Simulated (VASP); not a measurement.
VASP runs on NiSb share one base input (LDA (Ceperley-Alder, Perdew-Zunger), plane waves, VASP's LDA PAW potentials (set 64)) and change the settings named in each case.

File POSCAR:
```
NiSb
1
    3.6750530000     0.0000000000     0.0000000000
   -1.8375260000     3.1826890000     0.0000000000
    0.0000000000     0.0000000000    24.6316000000
Ni Sb
4 4
Direct
  0.3333330000   0.6666670000   0.2841880000
  0.6666670000   0.3333330000   0.5308300000
  0.6666670000   0.3333330000   0.6541520000
  0.3333330000   0.6666670000   0.4075090000
  0.0000000000   0.0000000000   0.7158120000
  0.0000000000   0.0000000000   0.4691700000
  0.3333330000   0.6666670000   0.5924910000
  0.6666670000   0.3333330000   0.3458480000
```

### KPOINTS
```
Automatic mesh
0
Gamma
5 5 1
0 0 0
```

**INCAR**
```
ALGO = Normal
EDIFF = 1E-6
ENCUT = 300
ISIF = 2
ISMEAR = 1
ISPIN = 2
LASPH = T
LCHARG = F
LMAXMIX = 4
LORBIT = 11
LREAL = F
LWAVE = F
MAGMOM = 4*2.0 4*0.0
NELM = 100
PREC = Accurate
SIGMA = 0.136
SYSTEM = NiSb
```

POTCAR, in this order: Ni Sb (LDA.64 set). Program: vasp_std.

```csv
change,E(σ→0) (eV/atom),largest force (eV/Å),moment (μB),−TS (eV)
base run,-5.5071,1.852,0.00,-0.0227
SIGMA = 0.025,-5.5066,___,___,___
"SIGMA = 0.03, KPOINTS 4×4×1 Γ-centred mesh",-5.5190,___,0.00,___
EDIFF = 1E-05,-5.5071,1.852,0.00,-0.0227
ENCUT = 210,-5.4130,1.841,0.00,-0.0202
```

Question: Complete the blanks.

Answer: 
- SIGMA = 0.025, largest force (eV/Å): 1.839
- SIGMA = 0.025, moment (μB): 0.73
- SIGMA = 0.025, −TS (eV): 0.0001
- SIGMA = 0.03, KPOINTS 4×4×1 Γ-centred mesh, largest force (eV/Å): 1.728
- SIGMA = 0.03, KPOINTS 4×4×1 Γ-centred mesh, −TS (eV): 0.0031

Energies of different potentials or functionals have different zeros.  The cell holds a wide vacuum, so values per volume refer to the whole cell. Unless said otherwise, spin-orbit coupling is left out, though it shifts the bands of the heavy elements here.

Left out are runs that ran out of time, are held back, or changed the cell or the kind of run, fixed moments of cells without a moment, rows past the twelfth, gaps on odd meshes, pressures of charged cells and columns that move by less than the noise.

The cell is a hypothetical, unrelaxed sheet with vacuum, whose stacking isn't the NiAs type of bulk NiSb. The k-meshes are coarse for a metal: the moment of 0.73 μB at SIGMA = 0.025 isn't converged with mesh and smearing, and doesn't show that the sheet is magnetic.
